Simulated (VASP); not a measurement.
```
CELL_PARAMETERS angstrom
      3.30636     0.00000     0.00000
      0.00000     3.30636     0.00000
      0.00000     0.00000     3.30636
ATOMIC_POSITIONS crystal
  In 0.50000 0.50000 0.50756
  Pd 0.00000 0.00000 0.00000
```

Calculation: PBE GGA, VASP's PBE PAW potentials (set 64) (plane waves; VASP). Settings: 480 eV cut-off, 10×10×10 Γ-centred mesh, first-order Methfessel-Paxton smearing of 0.10 eV, potentials In_d Pd.

**Question.** Which forces act on the atoms, in eV/Å?

**Answer.** 
| atom | Fx | Fy | Fz |
|---|---|---|---|
| In1 | 0.000 | 0.000 | -0.088 |
| Pd2 | 0.000 | 0.000 | 0.088 |

**Question.** Give the stress tensor in GPa (positive for a compressed cell).

**Answer.** 
```
0.29  0.00  0.00
0.00  0.29  0.00
0.00  0.00  0.27
```
The pressure is its mean diagonal, 0.28 GPa.

The compound is PdIn in the CsCl type structure. This cell was strained or had an atom moved on purpose. The electron count is odd and the run is not spin-polarised, which forces a metal.
